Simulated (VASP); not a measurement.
Here is the system:

```yaml
crystal:
  lattice:
    - [0.00000, 3.09292, 3.09292]
    - [3.09292, 0.00000, 3.09292]
    - [3.09292, 3.09292, 0.00000]
  atoms:
    - { symbol: In, position: [0.00000, 0.00000, 0.00000] }
    - { symbol: As, position: [0.25000, 0.25000, 0.25000] }
```

These are PBE GGA, VASP's PBE PAW potentials (set 64) (plane waves; VASP) values and carry that method's errors. Run with 480 eV cut-off, 10×10×10 Γ-centred mesh, first-order Methfessel-Paxton smearing of 0.10 eV, potentials In_d As.

Stress in GPa, positive for a compressed cell; the cube axes lie along x, y and z, and the ions stay on their sites.

```
strain                        σxx    σyy    σzz
--------------------------  -----  -----  -----
none                         0.07   0.07   0.07
εyy = +1.0 %                -0.30  -0.62  -0.30
εyy = -2.0 %, εzz = -2.0 %   1.79   2.47   2.47
```

### Question
Fit C11 and C12 to these rows, and predict the stress for εyy = +4.0 %, εzz = +4.0 %.

### Answer
Least squares on Δσ_i = −C11 ε_i − C12 (ε_j + ε_k) over all components shown gives C11 = 76 GPa and C12 = 43 GPa, and so σxx, σyy, σzz = -3.35, -4.69, -4.69 GPa. The run gave -2.31, -3.52, -3.52 GPa; the difference holds the non-linear terms and numerical noise.

Left out are shears, moved atoms, failed runs and, from the fit, strains over 2.5 %.

The compound is InAs in the zinc blende structure.
